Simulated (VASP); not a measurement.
Enthalpies of AlN started in several structure types, each of which keeps its space group, in meV/atom over the wurtzite form. Computed with PBEsol GGA, VASP's PBE PAW potentials (set 64) (plane waves; VASP 6.6.1).

```tsv
P (GPa)	zinc blende	wurtzite	rock salt	CsCl type	NiAs type
0	22	0	103	1661	269
5	23	0	37	1607	207
10	24	0	-27	1555	149
20	26	0	-148	1454	37
30	27	0	-262	1358	-67
45	30	0	-420	1220	-213
```

**Question.** Which of these forms is stable at each pressure?

**Answer.** The wurtzite form is lowest at zero pressure; rock salt takes over from wurtzite near 8 GPa (by linear interpolation, static lattice, among these forms alone).

Structures that changed their space group on the way, and pressures that one of them lacks, are left out.
